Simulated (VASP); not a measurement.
An input for Quantum ESPRESSO's pw.x (written as the equivalent of a VASP run, and not itself run):

```
&CONTROL
  calculation = 'scf'
  pseudo_dir = './pseudo'
  outdir = './out'
  tprnfor = .true.
  tstress = .true.
/
&SYSTEM
  ibrav = 0
  nat = 4
  ntyp = 2
  ecutwfc = 72
  occupations = 'smearing'
  smearing = 'fermi-dirac'
  degauss = 0.003675
  input_dft = 'pbesol'
  noncolin = .true.
  lspinorb = .true.
/
&ELECTRONS
  conv_thr = 7.3e-08
  electron_maxstep = 100
/
ATOMIC_SPECIES
  Sn 118.710 Sn.upf
  S 32.060 S.upf
CELL_PARAMETERS angstrom
     2.0857150   -6.0149030    0.0000000
     2.0857150    6.0149030    0.0000000
     0.0000000    0.0000000    4.1713080
ATOMIC_POSITIONS crystal
  Sn   0.8717800  0.1282200  0.7500000
  Sn   0.1282200  0.8717800  0.2500000
  S    0.6538700  0.3461300  0.7500000
  S    0.3461300  0.6538700  0.2500000
K_POINTS automatic
  6 6 6 0 0 0
```

Q: Translate this input to VASP (INCAR, KPOINTS, POSCAR, choice of POTCAR).

A: This is not unique; one that fits is 
**POSCAR**
```
SnS
1
    2.0857150000    -6.0149030000     0.0000000000
    2.0857150000     6.0149030000     0.0000000000
    0.0000000000     0.0000000000     4.1713080000
Sn S
2 2
Direct
  0.8717800000   0.1282200000   0.7500000000
  0.1282200000   0.8717800000   0.2500000000
  0.6538700000   0.3461300000   0.7500000000
  0.3461300000   0.6538700000   0.2500000000
```

KPOINTS:
```
kpoints
0
gamma
 6 6 6
0 0 0
```

### INCAR
```
# general
SYSTEM        = SnS
PREC          = Accurate
ENCUT         = 300
LREAL         = .FALSE.   # projection in real space or not
LASPH         = .TRUE.   # aspherical one-centre terms

# electronic loop
EDIFF         = 1E-6   # SCF stop (eV)
NELM          = 100   # most electronic steps
ALGO          = Normal   # blocked Davidson
LMAXMIX       = 4

# smearing
ISMEAR        = -1
SIGMA         = 0.05   # width (eV)

# functional
GGA           = PS
GGA_COMPAT    = .FALSE.

# spin
MAGMOM        = 0.0 0.0 0.0 0.0 0.0 0.0 0.0 0.0 0.0 0.0 0.0 0.0
LSORBIT       = .TRUE.
LNONCOLLINEAR = .TRUE.

# ions
ISIF          = 2

# output
LWAVE         = .FALSE.
LCHARG        = .FALSE.
LORBIT        = 11   # lm-projected
```

POTCAR, in this order: Sn_d S (PBE.64 set). Program: vasp_ncl.

The two are equivalent in intent, not identical: the potentials are each code's own (VASP's PAW set, PseudoDojo norm-conserving files, fully relativistic, in pw.x), so ENCUT and ecutwfc are chosen apart and not converted; conv_thr bounds pw.x's estimated SCF error, while EDIFF bounds the energy change between steps.

The structure comes from a computed database's SnS entry; how it stands against other phases isn't given here. The cell was not relaxed at this level. The run is one of a series of settings (GGA_COMPAT = .FALSE., LNONCOLLINEAR = .TRUE., LSORBIT = .TRUE., MAGMOM = 0.0 0.0 0.0 0.0 0.0 0.0 0.0 0.0 0.0 0.0 0.0 0.0, program vasp_ncl against the base run), some of them coarse on purpose.
